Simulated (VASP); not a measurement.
# Band edges against the vacuum: H-terminated Si(111), part 2 of 3

Where do the bulk band edges lie against the vacuum outside H-terminated Si(111)?

VASP 6.6.1, plane waves and PAW; the level of theory is named at each step.

So far, gap on the k-mesh (eV): step 3 (band edges of the bulk) 0.614.

## 4. Relaxing the slab

This step: PBE; plane waves and PAW (Si, H) (VASP 6.6.1).

System of this step: H-terminated Si(111). The cell holds 22 atoms: 20 Si and 2 H. Cell: a = 3.867 Å, b = 3.867 Å, c = 48.145 Å, α = 90.0°, β = 90.0°, γ = 60.0°. It derives from Si. 20 layers of Si at this functional's lattice, H on top and H below. Vacuum lies along c.

All atoms relax at the fixed cell.

File INCAR:

```
SYSTEM = Si10H
PREC = Normal
ENCUT = 320
EDIFF = 1E-05
NELM = 120
ISMEAR = 0
SIGMA = 0.03
LREAL = Auto
ALGO = Fast
GGA = PE
NBANDS = 63
LORBIT = 11
LWAVE = .FALSE.
LCHARG = .FALSE.
KPAR = 4
IBRION = 2
NSW = 60
ISIF = 2
EDIFFG = -0.03
POTIM = 0.4
MAXMIX = 40
IDIPOL = 3
LDIPOL = .TRUE.
DIPOL = 0.5 0.5 0.5
```

File POSCAR:

```
Si10H
1.0
    3.8669468306      0.0000000000      0.0000000000
    1.9334734153      3.3488741904      0.0000000000
    0.0000000000      0.0000000000     48.1454770087
Si H
20 2
Direct
    0.6666666700      0.6666666700      0.1966955300
    0.0000000000      0.0000000000      0.2130903600
    0.0000000000      0.0000000000      0.2622748700
    0.3333333300      0.3333333300      0.2786697100
    0.3333333300      0.3333333300      0.3278542200
    0.6666666700      0.6666666700      0.3442490500
    0.6666666700      0.6666666700      0.3934335600
    0.0000000000      0.0000000000      0.4098284000
    0.0000000000      0.0000000000      0.4590129100
    0.3333333300      0.3333333300      0.4754077500
    0.3333333300      0.3333333300      0.5245922500
    0.6666666700      0.6666666700      0.5409870900
    0.6666666700      0.6666666700      0.5901716000
    0.0000000000      0.0000000000      0.6065664400
    0.0000000000      0.0000000000      0.6557509500
    0.3333333300      0.3333333300      0.6721457800
    0.3333333300      0.3333333300      0.7213302900
    0.6666666700      0.6666666700      0.7377251300
    0.6666666700      0.6666666700      0.7869096400
    0.0000000000      0.0000000000      0.8033044700
    0.6666666700      0.6666666700      0.1661630600
    0.0000000000      0.0000000000      0.8338369400
```

File KPOINTS:

```
Automatic mesh
0
Gamma
9 9 1
0 0 0
```

PAW data sets: Si and H (PBE family, release 64).

Launch:

```bash
$ mpirun -np 4 vasp_std
```

Log:

```text
[banner, memory and clock lines left out]
running    4 mpi-ranks, on    1 nodes
 distrk:  each k-point on    1 cores,    4 groups
 distr:  one band on    1 cores,    1 groups

 POSCAR found type information on POSCAR SiH
 POSCAR found :  2 types and      22 ions
 LDA part: xc-table for (Slater+PW92), standard interpolation
 POSCAR, INCAR and KPOINTS ok, starting setup
 FFT: planning ... GRIDC
 FFT: planning ... GRID_SOFT
 FFT: planning ... GRID
 WAVECAR not read
 entering main loop
       N       E                     dE             d eps       ncg     rms          rms(c)
DAV:   1     0.204167948898E+03    0.20417E+03   -0.22347E+04  1512   0.697E+02
DAV:   2    -0.961980398832E+02   -0.30037E+03   -0.28270E+03  1958   0.150E+02
DAV:   3    -0.116538263086E+03   -0.20340E+02   -0.19966E+02  1858   0.372E+01
DAV:   4    -0.117354237267E+03   -0.81597E+00   -0.81197E+00  2304   0.843E+00
DAV:   5    -0.117375756082E+03   -0.21519E-01   -0.21503E-01  2048   0.132E+00    0.161E+01
RMM:   6    -0.115777041847E+03    0.15987E+01   -0.76874E-01  1512   0.211E+00    0.970E+00
RMM:   7    -0.115024736654E+03    0.75231E+00   -0.20847E+00  1544   0.363E+00    0.763E-01
RMM:   8    -0.115025487569E+03   -0.75091E-03   -0.17995E-01  1546   0.124E+00    0.301E-01
RMM:   9    -0.115027919757E+03   -0.24322E-02   -0.44588E-02  1713   0.584E-01    0.310E-01
RMM:  10    -0.115028728090E+03   -0.80833E-03   -0.85823E-03  1852   0.253E-01    0.402E-01
RMM:  11    -0.115027573542E+03    0.11545E-02   -0.36795E-03  1516   0.150E-01    0.361E-01
RMM:  12    -0.115027594608E+03   -0.21066E-04   -0.85643E-04  1642   0.711E-02    0.388E-01
RMM:  13    -0.115027964156E+03   -0.36955E-03   -0.11132E-03  1535   0.708E-02    0.429E-01
RMM:  14    -0.115028156335E+03   -0.19218E-03   -0.29963E-04  1520   0.364E-02    0.466E-01
RMM:  15    -0.115028739321E+03   -0.58299E-03   -0.16715E-04  1444   0.290E-02    0.549E-01
RMM:  16    -0.115029133297E+03   -0.39398E-03   -0.21657E-04  1475   0.276E-02    0.655E-01
RMM:  17    -0.115029249696E+03   -0.11640E-03   -0.68591E-05  1316   0.171E-02    0.716E-01
RMM:  18    -0.115029255143E+03   -0.54476E-05   -0.11895E-05  1050   0.926E-03
   1 F= -.11502926E+03 E0= -.11502926E+03  d E =-.115029E+03
 curvature:   0.00 expect dE= 0.000E+00 dE for cont linesearch  0.000E+00
 trial: gam= 0.00000 g(F)=  0.790E-01 g(S)=  0.000E+00 ort = 0.000E+00 (trialstep = 0.100E+01)
 search vector abs. value=  0.790E-01
 bond charge predicted
       N       E                     dE             d eps       ncg     rms          rms(c)
DAV:   1    -0.115044350654E+03   -0.15101E-01   -0.10048E+00  1744   0.302E+00    0.926E-01
RMM:   2    -0.115053614160E+03   -0.92635E-02   -0.85191E-02  1530   0.929E-01    0.194E+00
RMM:   3    -0.115053217141E+03    0.39702E-03   -0.11295E-02  1582   0.382E-01    0.254E+00
RMM:   4    -0.115052141061E+03    0.10761E-02   -0.31904E-03  1634   0.184E-01    0.257E+00
RMM:   5    -0.115052423066E+03   -0.28200E-03   -0.10137E-03  1550   0.984E-02    0.296E+00
RMM:   6    -0.115052552449E+03   -0.12938E-03   -0.38589E-04  1655   0.559E-02    0.306E+00
RMM:   7    -0.115052801347E+03   -0.24890E-03   -0.85624E-05  1389   0.262E-02    0.300E+00
RMM:   8    -0.115052725050E+03    0.76297E-04   -0.62000E-04  1627   0.537E-02    0.257E+00
RMM:   9    -0.115051405448E+03    0.13196E-02   -0.22756E-03  1942   0.952E-02    0.183E+00
RMM:  10    -0.115050902453E+03    0.50299E-03   -0.15457E-03  1892   0.789E-02    0.120E+00
RMM:  11    -0.115050886387E+03    0.16066E-04   -0.16471E-03  1943   0.790E-02    0.612E-01
RMM:  12    -0.115051077857E+03   -0.19147E-03   -0.52841E-04  1711   0.453E-02    0.369E-01
RMM:  13    -0.115051292110E+03   -0.21425E-03   -0.20692E-04  1535   0.304E-02    0.277E-01
RMM:  14    -0.115051145709E+03    0.14640E-03   -0.27486E-05  1211   0.167E-02    0.264E-01
RMM:  15    -0.115051111286E+03    0.34424E-04   -0.78152E-06  1022   0.934E-03    0.263E-01
RMM:  16    -0.115051148525E+03   -0.37239E-04   -0.46755E-06  1012   0.643E-03    0.238E-01
RMM:  17    -0.115050785938E+03    0.36259E-03   -0.18999E-04  1528   0.208E-02    0.177E-01
RMM:  18    -0.115050508240E+03    0.27770E-03   -0.21946E-04  1627   0.221E-02    0.129E-01
RMM:  19    -0.115050458617E+03    0.49623E-04   -0.54508E-05  1296   0.134E-02    0.898E-02
RMM:  20    -0.115050411905E+03    0.46711E-04   -0.99390E-05  1410   0.171E-02    0.332E-02
RMM:  21    -0.115050396824E+03    0.15081E-04   -0.17665E-05  1091   0.860E-03    0.203E-02
RMM:  22    -0.115050431109E+03   -0.34285E-04   -0.96519E-06  1025   0.711E-03    0.212E-02
RMM:  23    -0.115050454890E+03   -0.23781E-04   -0.14404E-05  1051   0.688E-03    0.157E-02
RMM:  24    -0.115050470109E+03   -0.15219E-04   -0.14324E-05  1045   0.681E-03    0.237E-03
RMM:  25    -0.115050476679E+03   -0.65707E-05   -0.40333E-06   935   0.473E-03
   2 F= -.11505048E+03 E0= -.11505048E+03  d E =-.212215E-01
[...]
3 F= -.11505588E+03 E0= -.11505588E+03  d E =-.266286E-01
[...]
4 F= -.11505588E+03 E0= -.11505588E+03  d E =-.266224E-01
 curvature:  -0.34 expect dE=-0.101E-03 dE for cont linesearch -0.698E-05
 ZBRENT: accuracy reached
 trial: gam=-0.01236 g(F)=  0.294E-03 g(S)=  0.000E+00 ort = 0.127E-02 (trialstep = 0.934E+00)
 search vector abs. value=  0.275E-03
 bond charge predicted
       N       E                     dE             d eps       ncg     rms          rms(c)
DAV:   1    -0.115056052270E+03   -0.17559E-03   -0.23932E-03  1656   0.140E-01    0.226E-02
RMM:   2    -0.115056091570E+03   -0.39300E-04   -0.29381E-04  1533   0.447E-02    0.436E-02
RMM:   3    -0.115056067260E+03    0.24310E-04   -0.67263E-05  1424   0.231E-02    0.124E-02
RMM:   4    -0.115056061240E+03    0.60198E-05   -0.20274E-05  1094   0.120E-02
   5 F= -.11505606E+03 E0= -.11505606E+03  d E =-.183702E-03
 trial-energy change:   -0.000184  1 .order   -0.000183   -0.000260   -0.000106
 step:   1.5765(harm=  1.5765)  dis= 0.00242  next Energy=  -115.056097 (dE=-0.220E-03)
 reached required accuracy - stopping structural energy minimisation
```

Run time: 79 s. Hardware: 4 MPI ranks of Intel Xeon 6975P-C (Granite Rapids), shared host; peak memory 1.5 GiB.

Parts of OUTCAR (step 4):

```text
  LATTYP: Found a hexagonal cell.
 ALAT       =     3.8669468306
 C/A-ratio  =    12.4505143509

 Subroutine GETGRP returns: Found 12 space group operations
 (whereof  6 operations were pure point group operations)

The static configuration has the point symmetry C_3v.
 The point group associated with its full space group is D_3d.

 Found     12 irreducible k-points:

   k-points           NKPTS =     12   k-points in BZ     NKDIM =     12   number of bands    NBANDS=     63

   dimension x,y,z NGX =    18 NGY =   18 NGZ =  216
   dimension x,y,z NGXF=    36 NGYF=   36 NGZF=  432

   ENCUT  =  320.0 eV  23.52 Ry    4.85 a.u.   5.64  5.64 70.22*2*pi/ulx,y,z

   NELECT =      82.0000    total number of electrons

 dipolmoment           0.000000      0.000000     -0.000000 electrons x Angstroem

 E-fermi :   2.2612

 k-point     1 :       0.0000    0.0000    0.0000
  band No.  band energies     occupation
    ...
     37       1.8733      2.00000
     38       1.9990      2.00000
     39       1.9990      2.00000
     40       2.1005      2.00000
     41       2.1005      2.00000
     42       3.6200      0.00000
     43       3.6698      0.00000
     44       3.7548      0.00000
     45       3.8677      0.00000
     46       4.0096      0.00000
    ...

 k-point     2 :       0.1111   -0.0000    0.0000
  band No.  band energies     occupation
    ...
     37       1.4806      2.00000
     38       1.6721      2.00000
     39       1.7726      2.00000
     40       1.8290      2.00000
     41       1.9392      2.00000
     42       4.2475      0.00000
     43       4.2961      0.00000
     44       4.3378      0.00000
     45       4.3783      0.00000
     46       4.4122      0.00000
    ...

  Total       -0.4847736     -0.4847736     -0.8769319      0.0000000      0.0000000     -0.0000000
  in kB       -1.2457389     -1.2457389     -2.2534811      0.0000000      0.0000000     -0.0000000
  external PRESSURE =      -1.5816530 kB  Pullay stress =       0.0000000 kB

  energy-cutoff  :      320.00
  volume of cell :      623.48
      direct lattice vectors                 reciprocal lattice vectors
     3.866946831  0.000000000  0.000000000     0.258601952 -0.149303907  0.000000000
     1.933473415  3.348874190  0.000000000     0.000000000  0.298607814  0.000000000
     0.000000000  0.000000000 48.145477009     0.000000000  0.000000000  0.020770383

 POSITION                                       TOTAL-FORCE (eV/Angst)
 -----------------------------------------------------------------------------------
      3.86695      2.23258      9.49120         0.000000     -0.000000      0.024340
      5.80042      3.34887     10.25603        -0.000000     -0.000000      0.002452
      3.86695      0.00000     12.62535        -0.000000     -0.000000     -0.011547
      1.93347      1.11629     13.41542        -0.000000     -0.000000     -0.012873
      1.93347      1.11629     15.78540         0.000000      0.000000     -0.003711
      3.86695      2.23258     16.57321        -0.000000     -0.000000     -0.002217
      3.86695      2.23258     18.94245        -0.000000     -0.000000      0.001083
      1.93347      3.34887     19.73188        -0.000000     -0.000000      0.002941
      0.00000      0.00000     22.09893        -0.000000     -0.000000      0.002717
      1.93347      1.11629     22.88992         0.000000     -0.000000      0.001727
      1.93347      1.11629     25.25556        -0.000000      0.000000     -0.001727
      3.86695      2.23258     26.04655        -0.000000      0.000000     -0.002717
      3.86695      2.23258     28.41360         0.000000     -0.000000     -0.002941
      0.00000      0.00000     29.20303         0.000000     -0.000000     -0.001083
      0.00000      0.00000     31.57226         0.000000     -0.000000      0.002217
      1.93347      1.11629     32.36008        -0.000000     -0.000000      0.003711
      1.93347      1.11629     34.73005         0.000000      0.000000      0.012873
      3.86695      2.23258     35.52013         0.000000      0.000000      0.011547
      3.86695      2.23258     37.88945         0.000000      0.000000     -0.002452
      3.86695      0.00000     38.65428        -0.000000      0.000000     -0.024340
      3.86695      2.23258      7.98487         0.000000     -0.000000      0.012413
      5.80042      3.34887     40.16061        -0.000000     -0.000000     -0.012413
 -----------------------------------------------------------------------------------
    total drift:                               -0.000002     -0.000001     -0.000010

  FREE ENERGIE OF THE ION-ELECTRON SYSTEM (eV)
  ---------------------------------------------------
  free  energy   TOTEN  =      -115.0560612402 eV

  energy  without entropy=     -115.0560612402  energy(sigma->0) =     -115.05606124

 vacuum level on the upper side and lower side of the slab         6.517         6.517

 total charge
# of ion       s       p       d       tot
------------------------------------------
    1        0.742   0.960   0.000   1.702
    2        0.746   0.946   0.000   1.693
    3        0.749   0.932   0.000   1.681
    4        0.751   0.931   0.000   1.681
    5        0.751   0.931   0.000   1.681
    6        0.751   0.931   0.000   1.682
    7        0.751   0.930   0.000   1.681
    8        0.751   0.931   0.000   1.682
    9        0.751   0.930   0.000   1.681
   10        0.751   0.931   0.000   1.682
   11        0.751   0.931   0.000   1.682
   12        0.751   0.930   0.000   1.681
   13        0.751   0.931   0.000   1.682
   14        0.751   0.930   0.000   1.681
   15        0.751   0.931   0.000   1.682
   16        0.751   0.931   0.000   1.681
   17        0.751   0.931   0.000   1.681
   18        0.749   0.932   0.000   1.681
   19        0.746   0.946   0.000   1.693
   20        0.742   0.960   0.000   1.702
   21        0.560   0.012   0.000   0.572
   22        0.560   0.012   0.000   0.572
--------------------------------------------------
tot         16.110  18.729   0.000  34.839

[... 1 part as in an earlier step ...]

[... 7 further parts left out ...]
```

CONTCAR:

```
Si10H
   1.00000000000000
     3.8669468305999999    0.0000000000000000    0.0000000000000000
     1.9334734152999999    3.3488741904000001    0.0000000000000000
     0.0000000000000000    0.0000000000000000   48.1454770086999986
  Si              H
    20     2
Direct
     0.6666666699999979    0.6666666699999979    0.1971358404073131
     1.0000000000000000    1.0000000000000000    0.2130217003048183
     1.0000000000000000    0.0000000000000000    0.2622332924650453
     0.3333333300000021    0.3333333300000021    0.2786434692160140
     0.3333333300000021    0.3333333300000021    0.3278688288856221
     0.6666666699999979    0.6666666699999979    0.3442319978567189
     0.6666666699999979    0.6666666699999979    0.3934418841452481
     0.0000000000000000    1.0000000000000000    0.4098386963733322
     0.0000000000000000    0.0000000000000000    0.4590031846089027
     0.3333333300000021    0.3333333300000021    0.4754324057347817
     0.3333333300000021    0.3333333300000021    0.5245675942652184
     0.6666666699999979    0.6666666699999979    0.5409968153910972
     0.6666666699999979    0.6666666699999979    0.5901613036266680
     0.0000000000000000    0.0000000000000000    0.6065581158547519
     0.0000000000000000    0.0000000000000000    0.6557680021432811
     0.3333333300000021    0.3333333300000021    0.6721311711143779
     0.3333333300000021    0.3333333300000021    0.7213565307839860
     0.6666666699999979    0.6666666699999979    0.7377667075349547
     0.6666666699999979    0.6666666699999979    0.7869782996951817
     1.0000000000000000    0.0000000000000000    0.8028641595926869
     0.6666666699999979    0.6666666699999979    0.1658488445550861
     1.0000000000000000    1.0000000000000000    0.8341511554449138
```

The run keeps the 12 symmetry operations of its start, so it cannot find a distortion of lower symmetry.

Relaxation path:

```csv
step,energy less that of the first step (eV),largest force (eV/Å)
1,0.0000,0.7897
2,-0.0212,0.3177
3,-0.0266,0.0408
4,-0.0266,0.0400
5,-0.0268,0.0243
```

The atoms that moved most (Å):

```csv
atom,dx,dy,dz,length
Si20,0.000,0.000,-0.021,0.021
Si1,0.000,0.000,0.021,0.021
H22,0.000,0.000,0.015,0.015
H21,0.000,0.000,-0.015,0.015
```

The relaxed structure:

```xyz
22
Lattice="3.8669 0.0000 0.0000 1.9335 3.3489 0.0000 0.0000 0.0000 48.1455" Properties=species:S:1:pos:R:3
Si    3.8669    2.2326    9.4912
Si    0.0000    0.0000   10.2560
Si    0.0000    0.0000   12.6253
Si    1.9335    1.1163   13.4154
Si    1.9335    1.1163   15.7854
Si    3.8669    2.2326   16.5732
Si    3.8669    2.2326   18.9424
Si    0.0000    0.0000   19.7319
Si    0.0000    0.0000   22.0989
Si    1.9335    1.1163   22.8899
Si    1.9335    1.1163   25.2556
Si    3.8669    2.2326   26.0465
Si    3.8669    2.2326   28.4136
Si    0.0000    0.0000   29.2030
Si    0.0000    0.0000   31.5723
Si    1.9335    1.1163   32.3601
Si    1.9335    1.1163   34.7301
Si    3.8669    2.2326   35.5201
Si    3.8669    2.2326   37.8894
Si    0.0000    0.0000   38.6543
H     3.8669    2.2326    7.9849
H     0.0000    0.0000   40.1606
```

This step gave:

| Quantity | Value |
| --- | --- |
| electronic cycles | 54 |
| electrons | 82 |
| free energy (TOTEN) | -115.0561 eV |
| Fermi energy | 2.261 eV |
| dipole moment | 0, 0, 0 e·Å |
| gap on the k-mesh | 0.7446 eV |
| least direct gap on the k-mesh | 1.520 eV |

The run ended after 5 ionic steps, 0.027 eV below its first step, once the forces on the free atoms met EDIFFG = -0.03.

(Continued in part 3 of 3.)

[Lines on the potential files, build, host, timing and source positions are cut from VASP's logs without a mark.]

[Logs are printed without paths, hosts, clocks, repeated set-up lines and the standing remarks that a program may print on its own settings, such as how far it seeks lower states.]

[Hosts, paths, dates, database ids (printed as entryN), source tags and the programs' standing remarks are cut or masked in the printed files.]

[Runs that stopped without an error message from VASP are left out.]

[In band tables of VASP the shares of atoms and orbitals are scaled to a sum of 1 inside the atoms' spheres.]
